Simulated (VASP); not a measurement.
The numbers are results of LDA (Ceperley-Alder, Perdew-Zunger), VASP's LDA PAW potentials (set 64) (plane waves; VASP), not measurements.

Input for VASP

File POSCAR:
```
Sn
1.0
  4.6639329428   0.0000000000   0.0000000000
  0.0000000000   4.6177553889   0.0000000000
  0.0000000000   0.0000000000   6.3459088023
Sn
4
direct
  0.0000000000   0.0000000000   0.0008703072
  0.5000000000   0.0000000000   0.2491296928
  0.5000000000   0.5000000000   0.5008703072
  0.0000000000   0.5000000000   0.7491296928
```

### INCAR
```
EDIFFG  =  -0.01   ! ionic stop
SIGMA  =  0.05
LMAXMIX  =  4   ! l cut-off of mixed one-centre charges
LATTICE_CONSTRAINTS  =  .FALSE. .FALSE. .TRUE.
NSW  =  30
ISMEAR  =  0
LCHARG  =  .False.
LWAVE  =  .False.
SYSTEM  =  Sn
LASPH  =  .True.   ! aspherical one-centre terms
PREC  =  Accurate
LREAL  =  .False.
ALGO  =  Normal
IBRION  =  2
ISIF  =  3   ! ions, shape and volume
EDIFF  =  1E-6
ENCUT  =  500   ! plane-wave cut-off (eV)
NELM  =  100
```

**KPOINTS**
```
Automatic
0
G
 5 5 4
0 0 0
```

POTCAR, in this order: Sn_d (LDA.64 set). Program: vasp_std.

Output of the run:

OUTCAR:
```
 ion  position               nearest neighbor table
   1  0.000  0.000  0.001-   4 2.81   4 2.81   2 2.81   2 2.81
   2  0.500  0.000  0.249-   3 2.81   3 2.81   1 2.81   1 2.81
   3  0.500  0.500  0.501-   2 2.81   2 2.81   4 2.81   4 2.81
   4  0.000  0.500  0.749-   1 2.81   1 2.81   3 2.81   3 2.81
  LATTYP: Found a simple orthorhombic cell.
 ALAT       =     4.6177553889
 B/A-ratio  =     1.0100000000
 C/A-ratio  =     1.3742410041
 Subroutine PRICEL returns following result:
  LATTYP: Found a body centered orthorhombic cell.
 ALAT       =     4.6177553889
 B/A-ratio  =     1.0100000000
 C/A-ratio  =     1.3742410041
 Subroutine GETGRP returns: Found  8 space group operations
The static configuration has the point symmetry C_2v.
 The point group associated with its full space group is D_2h.
The dynamic configuration has the point symmetry C_2v.
 Subroutine INISYM returns: Found  8 space group operations
 Subroutine IBZKPT returns following result:
 Found     27 irreducible k-points:

 Following reciprocal coordinates:
            Coordinates               Weight
  0.000000  0.000000  0.000000      1.000000
  0.200000  0.000000  0.000000      2.000000
  0.400000  0.000000  0.000000      2.000000
  0.000000  0.200000  0.000000      2.000000
  0.200000  0.200000  0.000000      4.000000
  0.400000  0.200000  0.000000      4.000000
  0.000000  0.400000  0.000000      2.000000
  0.200000  0.400000  0.000000      4.000000
  0.400000  0.400000  0.000000      4.000000
  0.000000  0.000000  0.250000      2.000000
  0.200000  0.000000  0.250000      4.000000
  0.400000  0.000000  0.250000      4.000000
  0.000000  0.200000  0.250000      4.000000
  0.200000  0.200000  0.250000      8.000000
  0.400000  0.200000  0.250000      8.000000
  0.000000  0.400000  0.250000      4.000000
  0.200000  0.400000  0.250000      8.000000
  0.400000  0.400000  0.250000      8.000000
  0.000000  0.000000  0.500000      1.000000
  0.200000  0.000000  0.500000      2.000000
  0.400000  0.000000  0.500000      2.000000
  0.000000  0.200000  0.500000      2.000000
  0.200000  0.200000  0.500000      4.000000
  0.400000  0.200000  0.500000      4.000000
  0.000000  0.400000  0.500000      2.000000
  0.200000  0.400000  0.500000      4.000000
  0.400000  0.400000  0.500000      4.000000
   k-points           NKPTS =     27   k-points in BZ     NKDIM =     27   number of bands    NBANDS=     33
   number of dos      NEDOS =    301   number of ions     NIONS =      4
   total plane-waves  NPLWV =  62208
   dimension x,y,z NGX =    36 NGY =   36 NGZ =   48
   dimension x,y,z NGXF=    72 NGYF=   72 NGZF=   96
   ions per type =               4
   PREC   = accura    normal or accurate (medium, high low for compatibility)
   ISTART =      0    job   : 0-new  1-cont  2-samecut
   ICHARG =      2    charge: 1-file 2-atom 10-const
   ISPIN  =      1    spin polarized calculation?
   LNONCOLLINEAR =      F non collinear calculations
   LSORBIT =      F    spin-orbit coupling
   INIWAV =      1    electr: 0-lowe 1-rand  2-diag
   ENCUT  =  500.0 eV  36.75 Ry    6.06 a.u.   8.50  8.42 11.57*2*pi/ulx,y,z
   NELM   =    100;   NELMIN=  2; NELMDL= -5     # of ELM steps
   EDIFF  = 0.1E-05   stopping-criterion for ELM
   LREAL  =      F    real-space projection
   NLSPLINE    = F    spline interpolate recip. space projectors
   LMAXMIX     =    4 max onsite mixed and CHGCAR
   VOSKOWN=      0    Vosko Wilk Nusair interpolation
   EDIFFG = -.1E-01   stopping-criterion for IOM
   NSW    =     30    number of steps for IOM
   NBLOCK =      1;   KBLOCK =     30    inner block; outer block
   IBRION =      2    ionic relax: 0-MD 1-quasi-New 2-CG
...
```

OSZICAR:
```
       N       E                     dE             d eps       ncg     rms          rms(c)
DAV:   1     0.545838637423E+03    0.54584E+03   -0.28379E+04  1798   0.241E+03
DAV:   2     0.545785333893E+02   -0.49126E+03   -0.48734E+03  1790   0.588E+02
DAV:   3    -0.150133247826E+02   -0.69592E+02   -0.68899E+02  2098   0.204E+02
DAV:   4    -0.179889340333E+02   -0.29756E+01   -0.29708E+01  1996   0.487E+01
DAV:   5    -0.180899456503E+02   -0.10101E+00   -0.10100E+00  2666   0.868E+00    0.465E+00
DAV:   6    -0.179176448718E+02    0.17230E+00   -0.91869E-02  2252   0.281E+00    0.267E+00
DAV:   7    -0.178300871383E+02    0.87558E-01   -0.16049E-01  1890   0.279E+00    0.210E-01
DAV:   8    -0.178315580628E+02   -0.14709E-02   -0.13073E-02  2199   0.111E+00    0.887E-02
DAV:   9    -0.178317399609E+02   -0.18190E-03   -0.46574E-04  2523   0.131E-01    0.302E-02
DAV:  10    -0.178317338039E+02    0.61571E-05   -0.51787E-05  2247   0.687E-02    0.815E-03
DAV:  11    -0.178317347458E+02   -0.94194E-06   -0.41602E-06  1597   0.142E-02
   1 F= -.17831735E+02 E0= -.17831675E+02  d E =-.178317E+02
```

File OUTCAR:
```
------------------------ aborting loop because EDIFF is reached ----------------------------------------
  FORCE on cell =-STRESS in cart. coord.  units (eV):
  Direction    XX          YY          ZZ          XY          YZ          ZX
  --------------------------------------------------------------------------------------
  Total       -0.5938226     -0.0772950     -0.0164176      0.0000000      0.0000000      0.0000000
  in kB       -6.9612984     -0.9061189     -0.1924608      0.0000000      0.0000000      0.0000000
  external PRESSURE =      -2.6866260 kB  Pullay stress =       0.0000000 kB
  volume of cell :      136.67
      direct lattice vectors                 reciprocal lattice vectors
     4.663932943  0.000000000  0.000000000     0.214411316  0.000000000  0.000000000
     0.000000000  4.617755389  0.000000000     0.000000000  0.216555429  0.000000000
     0.000000000  0.000000000  6.345908802     0.000000000  0.000000000  0.157581842
 POSITION                                       TOTAL-FORCE (eV/Angst)
 -----------------------------------------------------------------------------------
      0.00000      0.00000      0.00552         0.000000     -0.000000      0.000431
      2.33197      0.00000      1.58095         0.000000     -0.000000     -0.000431
      2.33197      2.30888      3.17848        -0.000000      0.000000      0.000431
      0.00000      2.30888      4.75391         0.000000      0.000000     -0.000431
 -----------------------------------------------------------------------------------
    total drift:                                0.000000      0.000000      0.000000
  FREE ENERGIE OF THE ION-ELECTRON SYSTEM (eV)
  ---------------------------------------------------
  free  energy   TOTEN  =       -17.8317347458 eV

  energy  without entropy=      -17.8316150639  energy(sigma->0) =      -17.83167490

 reached required accuracy - stopping structural energy minimisation
```
(Selected blocks of OUTCAR.)

File OUTCAR:
```
 val. band max:        5.4252619983   @ k =   0.0000   0.0000   0.0000

 cond. band min:       5.5746777976   @ k =   0.0000   0.4000   0.5000


 Fermi energy:         5.4897969452

 k-point     1 :       0.0000    0.0000    0.0000
  band No.  band energies     occupation
      1     -16.2877      2.00000
      2     -16.2803      2.00000
      3     -16.2454      2.00000
      4     -16.2424      2.00000
      5     -16.2312      2.00000
      6     -16.1799      2.00000
      7     -16.1770      2.00000
      8     -16.1459      2.00000
      9     -16.1427      2.00000
     10     -16.0097      2.00000
     11     -16.0093      2.00000
     12     -15.9500      2.00000
     13     -15.9418      2.00000
     14     -15.8821      2.00000
     15     -15.8697      2.00000
     16     -15.8684      2.00000
     17     -15.8501      2.00000
     18     -15.8470      2.00000
     19     -15.8062      2.00000
     20     -15.7983      2.00000
     21      -5.2741      2.00000
     22      -2.1247      2.00000
     23      -2.0895      2.00000
     24       2.7448      2.00000
     25       2.8390      2.00000
     26       4.5645      2.00000
     27       5.3496      1.99993
     28       5.4253      1.93205
     29       5.5964      0.00256
     30       5.9257      0.00000
     31       6.0591      0.00000
     32       7.4301      0.00000
     33       7.5584      0.00000

 k-point     2 :       0.2000    0.0000    0.0000
  band No.  band energies     occupation
      1     -16.3045      2.00000
      2     -16.2884      2.00000
      3     -16.2602      2.00000
      4     -16.2583      2.00000
      5     -16.2323      2.00000
      6     -16.1585      2.00000
      7     -16.1480      2.00000
      8     -16.1447      2.00000
      9     -16.0808      2.00000
     10     -16.0213      2.00000
     11     -16.0099      2.00000
     12     -16.0020      2.00000
     13     -15.9429      2.00000
     14     -15.9108      2.00000
     15     -15.9026      2.00000
...
```

Unless said otherwise, spin-orbit coupling is left out, though it shifts the bands of the heavy elements here.

The compound is Sn in the diamond structure, grey tin, stable below 13 °C. This cell is a film held at an in-plane strain of +1 % and +0 %, counted from an in-plane length of 4.618 Å and not from the cubic crystal. The cell is clearly shorter along c than cubic tin under so small a strain would be, probably an artefact of relaxing a zero-gap semimetal on a coarse k-mesh. The small gap between the band edges in the output belongs to this distorted cell and to the 5 × 5 × 4 mesh, and is no converged band gap of grey tin.
